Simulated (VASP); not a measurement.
This is a run with PBEsol GGA, VASP's PBE PAW potentials (set 64) (plane waves; VASP 6.6.1) that did not reach self-consistency.

Input for VASP

### KPOINTS
```
K-points
0
Gamma
  5 5 6
0 0 0
```

**POSCAR**
```
DyCo5
1
    4.9160000000     0.0000000000     0.0000000000
   -2.4580000000     4.2573810000     0.0000000000
    0.0000000000     0.0000000000     3.9900000000
Co Dy
5 1
Direct
  0.5000000000   0.0000000000   0.5000000000
  0.5000000000   0.5000000000   0.5000000000
  0.0000000000   0.5000000000   0.5000000000
  0.3333330000   0.6666670000   0.0000000000
  0.6666670000   0.3333330000   0.0000000000
  0.0000000000   0.0000000000   0.0000000000
```

INCAR:
```
SYSTEM = DyCo5
PREC = Accurate; ENCUT = 300; LREAL = F
LASPH = T
EDIFF = 1E-6; NELM = 100; ALGO = Normal
LMAXMIX = 6
ISMEAR = 0; SIGMA = 0.1
GGA = PS
MAGMOM = 5*3.0 5.0
ISPIN = 2
ISIF = 2
LWAVE = F; LCHARG = F; LORBIT = 11
```

POTCAR, in this order: Co Dy (PBE.64 set). Program: vasp_std.

Output of the run:

**OSZICAR**
```
...
DAV:  12    -0.468387684064E+02    0.70384E+00   -0.17329E+00  6019   0.139E+01    0.188E+01
DAV:  13    -0.526444846200E+02   -0.58057E+01   -0.17104E+01  4988   0.717E+01    0.486E+01
DAV:  14    -0.491162433033E+02    0.35282E+01   -0.14806E+00  5884   0.149E+01    0.527E+01
DAV:  15    -0.473087925078E+02    0.18075E+01   -0.43547E-01  5911   0.115E+01    0.473E+01
DAV:  16    -0.474545872884E+02   -0.14579E+00   -0.12569E-01  6224   0.419E+00    0.490E+01
DAV:  17    -0.484383831846E+02   -0.98380E+00   -0.14780E+01  5062   0.504E+01    0.213E+01
DAV:  18    -0.459735006189E+02    0.24649E+01   -0.44798E+00  5337   0.675E+01    0.497E+01
DAV:  19    -0.450625684830E+02    0.91093E+00   -0.10547E+00  5533   0.861E+00    0.541E+01
DAV:  20    -0.443743257724E+02    0.68824E+00   -0.14499E-01  6908   0.422E+00    0.517E+01
DAV:  21    -0.415631599764E+02    0.28112E+01   -0.37527E-01  6050   0.119E+01    0.557E+01
DAV:  22    -0.403787069887E+02    0.11845E+01   -0.45350E-01  6172   0.811E+00    0.656E+01
DAV:  23    -0.405443240943E+02   -0.16562E+00   -0.15532E-01  5596   0.187E+00    0.679E+01
DAV:  24    -0.409872274930E+02   -0.44290E+00   -0.16955E+00  5611   0.576E+00    0.628E+01
DAV:  25    -0.411014969329E+02   -0.11427E+00   -0.11065E-01  5905   0.392E+00    0.617E+01
DAV:  26    -0.417476532226E+02   -0.64616E+00   -0.56857E-02  5888   0.299E+00    0.570E+01
DAV:  27    -0.421037492178E+02   -0.35610E+00   -0.48327E-02  6387   0.215E+00    0.536E+01
DAV:  28    -0.419807755270E+02    0.12297E+00   -0.90466E-03  5882   0.690E-01    0.535E+01
DAV:  29    -0.422387363990E+02   -0.25796E+00   -0.58604E-02  5439   0.302E+00    0.514E+01
DAV:  30    -0.426819911890E+02   -0.44325E+00   -0.38611E-02  5241   0.333E+00    0.489E+01
DAV:  31    -0.434708006740E+02   -0.78881E+00   -0.26425E-01  5160   0.587E+00    0.423E+01
DAV:  32    -0.412868166298E+02    0.21840E+01   -0.95851E+00  5357   0.189E+01    0.679E+01
DAV:  33    -0.424909790672E+02   -0.12042E+01   -0.29497E+00  5848   0.115E+01    0.998E+01
DAV:  34    -0.437989991146E+02   -0.13080E+01   -0.33525E-01  5600   0.361E+00    0.102E+02
DAV:  35    -0.434517178211E+02    0.34728E+00   -0.34718E-02  5575   0.142E+00    0.102E+02
DAV:  36    -0.437224014664E+02   -0.27068E+00   -0.11296E-02  6230   0.959E-01    0.103E+02
DAV:  37    -0.436248049672E+02    0.97596E-01   -0.94862E-01  5123   0.654E+00    0.880E+01
DAV:  38    -0.435581419482E+02    0.66663E-01   -0.32500E-02  5131   0.107E+00    0.843E+01
DAV:  39    -0.446524512306E+02   -0.10943E+01   -0.13560E-01  5115   0.247E+00    0.839E+01
DAV:  40    -0.465303389246E+02   -0.18779E+01   -0.44853E-01  5191   0.505E+00    0.813E+01
DAV:  41    -0.493236747678E+02   -0.27933E+01   -0.69898E-01  5372   0.962E+00    0.651E+01
DAV:  42    -0.495232545738E+02   -0.19958E+00   -0.44979E-01  6319   0.847E+00    0.495E+01
DAV:  43    -0.475608691691E+02    0.19624E+01   -0.18148E+00  5772   0.209E+01    0.276E+01
DAV:  44    -0.467531394444E+02    0.80773E+00   -0.12979E+00  6242   0.170E+01    0.167E+01
DAV:  45    -0.474368441380E+02   -0.68370E+00   -0.52818E+00  5558   0.122E+01    0.215E+01
DAV:  46    -0.479249910512E+02   -0.48815E+00   -0.15332E-01  6097   0.520E+00    0.213E+01
DAV:  47    -0.500786456284E+02   -0.21537E+01   -0.12801E+00  5217   0.142E+01    0.241E+01
DAV:  48    -0.506112064007E+02   -0.53256E+00   -0.68607E-02  5931   0.631E+00    0.246E+01
DAV:  49    -0.513423486391E+02   -0.73114E+00   -0.34122E-02  6061   0.383E+00    0.242E+01
DAV:  50    -0.522951183458E+02   -0.95277E+00   -0.61043E-02  5683   0.108E+01    0.255E+01
DAV:  51    -0.528067799998E+02   -0.51166E+00   -0.38330E-02  6481   0.312E+00    0.253E+01
DAV:  52    -0.531119740669E+02   -0.30519E+00   -0.86618E-03  6529   0.222E+00    0.254E+01
DAV:  53    -0.534616973606E+02   -0.34972E+00   -0.64011E-03  6358   0.205E+00    0.255E+01
DAV:  54    -0.535540576077E+02   -0.92360E-01   -0.37617E-03  6875   0.599E-01    0.255E+01
DAV:  55    -0.535576053161E+02   -0.35477E-02   -0.73470E-04  6105   0.155E-01    0.255E+01
DAV:  56    -0.538405303257E+02   -0.28293E+00   -0.19127E-02  5028   0.549E+00    0.260E+01
DAV:  57    -0.538598647902E+02   -0.19334E-01   -0.56490E-03  4855   0.521E-01    0.261E+01
DAV:  58    -0.540710116353E+02   -0.21115E+00   -0.18199E-03  6053   0.132E+00    0.261E+01
DAV:  59    -0.537417392809E+02    0.32927E+00   -0.36967E-03  5246   0.247E+00    0.260E+01
DAV:  60    -0.511697083179E+02    0.25720E+01   -0.29487E-01  5272   0.249E+01    0.241E+01
DAV:  61    -0.489442255617E+02    0.22255E+01   -0.22664E-01  5984   0.892E+00    0.286E+01
DAV:  62    -0.485508824797E+02    0.39334E+00   -0.92930E-02  6054   0.531E+00    0.277E+01
DAV:  63    -0.474863987003E+02    0.10645E+01   -0.15960E+00  5524   0.195E+01    0.208E+01
DAV:  64    -0.472594789474E+02    0.22692E+00   -0.10003E-01  6449   0.595E+00    0.195E+01
DAV:  65    -0.473773577516E+02   -0.11788E+00   -0.67552E-02  5939   0.405E+00    0.203E+01
DAV:  66    -0.506754649406E+02   -0.32981E+01   -0.31597E+00  5067   0.501E+01    0.311E+01
DAV:  67    -0.517495101213E+02   -0.10740E+01   -0.28939E-01  6132   0.123E+01    0.311E+01
DAV:  68    -0.508037559444E+02    0.94575E+00   -0.11391E-01  5906   0.933E+00    0.305E+01
DAV:  69    -0.509106391566E+02   -0.10688E+00   -0.21064E-02  6000   0.131E+00    0.302E+01
DAV:  70    -0.502565821768E+02    0.65406E+00   -0.23868E-02  5476   0.730E+00    0.296E+01
DAV:  71    -0.475046304356E+02    0.27520E+01   -0.91399E-01  5116   0.376E+01    0.199E+01
DAV:  72    -0.489687256140E+02   -0.14641E+01   -0.23528E+00  5050   0.239E+01    0.279E+01
DAV:  73    -0.492405075360E+02   -0.27178E+00   -0.53091E-02  5592   0.486E+00    0.277E+01
DAV:  74    -0.487523515222E+02    0.48816E+00   -0.24213E-02  5760   0.666E+00    0.264E+01
DAV:  75    -0.493410434570E+02   -0.58869E+00   -0.24199E-02  5232   0.779E+00    0.270E+01
DAV:  76    -0.480821375726E+02    0.12589E+01   -0.14756E-01  5312   0.166E+01    0.239E+01
DAV:  77    -0.484722414797E+02   -0.39010E+00   -0.45096E-02  6231   0.585E+00    0.249E+01
DAV:  78    -0.487462217454E+02   -0.27398E+00   -0.28442E-02  6155   0.480E+00    0.255E+01
DAV:  79    -0.485187972372E+02    0.22742E+00   -0.23709E-02  5920   0.450E+00    0.250E+01
DAV:  80    -0.482076559768E+02    0.31114E+00   -0.12967E-02  5497   0.460E+00    0.242E+01
DAV:  81    -0.479608141147E+02    0.24684E+00   -0.16607E-02  6012   0.366E+00    0.233E+01
DAV:  82    -0.476089286451E+02    0.35189E+00   -0.31461E-02  5629   0.540E+00    0.214E+01
DAV:  83    -0.475462177912E+02    0.62711E-01   -0.11007E-02  6538   0.121E+00    0.209E+01
DAV:  84    -0.473219886850E+02    0.22423E+00   -0.51892E-02  5387   0.434E+00    0.177E+01
DAV:  85    -0.473459069518E+02   -0.23918E-01   -0.49670E-03  5865   0.869E-01    0.181E+01
DAV:  86    -0.496391730825E+02   -0.22933E+01   -0.18022E+01  5144   0.406E+01    0.441E+01
DAV:  87    -0.475430641339E+02    0.20961E+01   -0.70464E-01  5245   0.160E+01    0.265E+01
DAV:  88    -0.472302417645E+02    0.31282E+00   -0.86745E-01  5537   0.976E+00    0.103E+01
DAV:  89    -0.476500712537E+02   -0.41983E+00   -0.68845E-01  5338   0.895E+00    0.224E+01
DAV:  90    -0.474201790934E+02    0.22989E+00   -0.15864E-01  5374   0.477E+00    0.157E+01
DAV:  91    -0.476541694010E+02   -0.23399E+00   -0.21560E-01  4959   0.763E+00    0.224E+01
DAV:  92    -0.473681840369E+02    0.28599E+00   -0.37436E-01  4928   0.718E+00    0.143E+01
DAV:  93    -0.471932557589E+02    0.17493E+00   -0.42413E-01  5510   0.852E+00    0.635E+00
DAV:  94    -0.471563956258E+02    0.36860E-01   -0.72561E-02  6484   0.295E+00    0.630E+00
DAV:  95    -0.471667819327E+02   -0.10386E-01   -0.19867E-01  5417   0.557E+00    0.927E+00
DAV:  96    -0.472276047677E+02   -0.60823E-01   -0.90389E-02  6079   0.425E+00    0.113E+01
DAV:  97    -0.471278222795E+02    0.99782E-01   -0.50842E-02  5650   0.441E+00    0.917E+00
DAV:  98    -0.471036531924E+02    0.24169E-01   -0.39300E-03  6093   0.153E+00    0.883E+00
DAV:  99    -0.471076268568E+02   -0.39737E-02   -0.10243E-02  5844   0.168E+00    0.980E+00
DAV: 100    -0.471423039299E+02   -0.34677E-01   -0.55107E-02  5807   0.217E+00
   1 F= -.47142304E+02 E0= -.47105210E+02  d E =-.741881E-01  mag=    11.8570
```

**OUTCAR**
```
------------------------ aborting loop EDIFF was not reached (unconverged)  ----------------------------
  FORCE on cell =-STRESS in cart. coord.  units (eV):
  Direction    XX          YY          ZZ          XY          YZ          ZX
  --------------------------------------------------------------------------------------
  Total       33.2893419     33.2893437     27.1505926      0.0000000     -0.0000000      0.0000000
  in kB      638.6876289    638.6876634    520.9098956      0.0000000     -0.0000000      0.0000000
  external PRESSURE =     599.4283960 kB  Pullay stress =       0.0000000 kB
  volume of cell :       83.51
      direct lattice vectors                 reciprocal lattice vectors
     4.916000000  0.000000000  0.000000000     0.203417413  0.117443095  0.000000000
    -2.458000000  4.257381000  0.000000000     0.000000000  0.234886189  0.000000000
     0.000000000  0.000000000  3.990000000     0.000000000  0.000000000  0.250626566
 POSITION                                       TOTAL-FORCE (eV/Angst)
 -----------------------------------------------------------------------------------
      2.45800      0.00000      1.99500         0.000000      0.000000      0.000000
      1.22900      2.12869      1.99500         0.000000      0.000000      0.000000
     -1.22900      2.12869      1.99500         0.000000      0.000000      0.000000
     -0.00000      2.83826      0.00000        -0.000000     -0.000000      0.000000
      2.45800      1.41913      0.00000         0.000000      0.000000     -0.000000
      0.00000      0.00000      0.00000         0.000000      0.000000      0.000000
 -----------------------------------------------------------------------------------
    total drift:                                0.000000      0.000000      0.000000
  FREE ENERGIE OF THE ION-ELECTRON SYSTEM (eV)
  ---------------------------------------------------
  free  energy   TOTEN  =       -47.1423039299 eV

  energy  without entropy=      -47.0681158681  energy(sigma->0) =      -47.10520990

 total charge

# of ion       s       p       d       f       tot
--------------------------------------------------
    1        0.512   0.475   7.373   0.000   8.360
    2        0.512   0.475   7.373   0.000   8.360
    3        0.512   0.475   7.373   0.000   8.360
    4        0.507   0.458   7.419   0.000   8.384
    5        0.507   0.458   7.419   0.000   8.384
    6        2.123   5.847   0.590   8.285  16.845
--------------------------------------------------
tot          4.674   8.187  37.547   8.285  58.693

 magnetization (x)

# of ion       s       p       d       f       tot
--------------------------------------------------
    1       -0.006  -0.031   1.425   0.000   1.388
    2       -0.006  -0.031   1.425   0.000   1.388
    3       -0.006  -0.031   1.425   0.000   1.388
    4        0.003  -0.034   1.385   0.000   1.353
    5        0.003  -0.034   1.385   0.000   1.353
    6        0.001  -0.069  -0.069   5.621   5.484
--------------------------------------------------
tot         -0.013  -0.230   6.976   5.621  12.353
```
(Selected blocks of OUTCAR.)

**stdout**
```
...
DAV:  81    -0.479608141147E+02    0.24684E+00   -0.16607E-02  6012   0.366E+00    0.233E+01
DAV:  82    -0.476089286451E+02    0.35189E+00   -0.31461E-02  5629   0.540E+00    0.214E+01
DAV:  83    -0.475462177912E+02    0.62711E-01   -0.11007E-02  6538   0.121E+00    0.209E+01
DAV:  84    -0.473219886850E+02    0.22423E+00   -0.51892E-02  5387   0.434E+00    0.177E+01
DAV:  85    -0.473459069518E+02   -0.23918E-01   -0.49670E-03  5865   0.869E-01    0.181E+01
DAV:  86    -0.496391730825E+02   -0.22933E+01   -0.18022E+01  5144   0.406E+01    0.441E+01
DAV:  87    -0.475430641339E+02    0.20961E+01   -0.70464E-01  5245   0.160E+01    0.265E+01
DAV:  88    -0.472302417645E+02    0.31282E+00   -0.86745E-01  5537   0.976E+00    0.103E+01
DAV:  89    -0.476500712537E+02   -0.41983E+00   -0.68845E-01  5338   0.895E+00    0.224E+01
DAV:  90    -0.474201790934E+02    0.22989E+00   -0.15864E-01  5374   0.477E+00    0.157E+01
DAV:  91    -0.476541694010E+02   -0.23399E+00   -0.21560E-01  4959   0.763E+00    0.224E+01
DAV:  92    -0.473681840369E+02    0.28599E+00   -0.37436E-01  4928   0.718E+00    0.143E+01
DAV:  93    -0.471932557589E+02    0.17493E+00   -0.42413E-01  5510   0.852E+00    0.635E+00
DAV:  94    -0.471563956258E+02    0.36860E-01   -0.72561E-02  6484   0.295E+00    0.630E+00
DAV:  95    -0.471667819327E+02   -0.10386E-01   -0.19867E-01  5417   0.557E+00    0.927E+00
DAV:  96    -0.472276047677E+02   -0.60823E-01   -0.90389E-02  6079   0.425E+00    0.113E+01
DAV:  97    -0.471278222795E+02    0.99782E-01   -0.50842E-02  5650   0.441E+00    0.917E+00
DAV:  98    -0.471036531924E+02    0.24169E-01   -0.39300E-03  6093   0.153E+00    0.883E+00
DAV:  99    -0.471076268568E+02   -0.39737E-02   -0.10243E-02  5844   0.168E+00    0.980E+00
DAV: 100    -0.471423039299E+02   -0.34677E-01   -0.55107E-02  5807   0.217E+00

 -----------------------------------------------------------------------------
|                                                                             |
|           W    W    AA    RRRRR   N    N  II  N    N   GGGG   !!!           |
|           W    W   A  A   R    R  NN   N  II  NN   N  G    G  !!!           |
|           W    W  A    A  R    R  N N  N  II  N N  N  G       !!!           |
|           W WW W  AAAAAA  RRRRR   N  N N  II  N  N N  G  GGG   !            |
|           WW  WW  A    A  R   R   N   NN  II  N   NN  G    G                |
|           W    W  A    A  R    R  N    N  II  N    N   GGGG   !!!           |
|                                                                             |
|     The electronic self-consistency was not achieved in the given           |
|     number of steps (NELM). The forces and other quantities evaluated       |
|     might not be reliable so examine the results carefully. If you find     |
|     spurious results, we suggest increasing NELM, if you were close to      |
|     convergence or switching to a different ALGO or adjusting the           |
|     density mixing parameters otherwise.                                    |
|                                                                             |
 -----------------------------------------------------------------------------

   1 F= -.47142304E+02 E0= -.47105210E+02  d E =-.741881E-01  mag=    11.8570
```

Convergence was not reached: the energy still changed by 0.03 eV in the last of 100 steps, against an EDIFF of 1E-6. The printed energy, moments and pressure are therefore not PBEsol results for DyCo5. The run also started with the Dy and Co moments parallel, whereas DyCo5 is a ferrimagnet with the Dy moment opposite to those of Co.

At this cut-off the stress carries a Pulay error, which pulls relaxed volumes low.

The structure comes from a measured DyCo5 entry of the Crystallography Open Database, whose conditions weren't checked. The cell was not relaxed at this level.
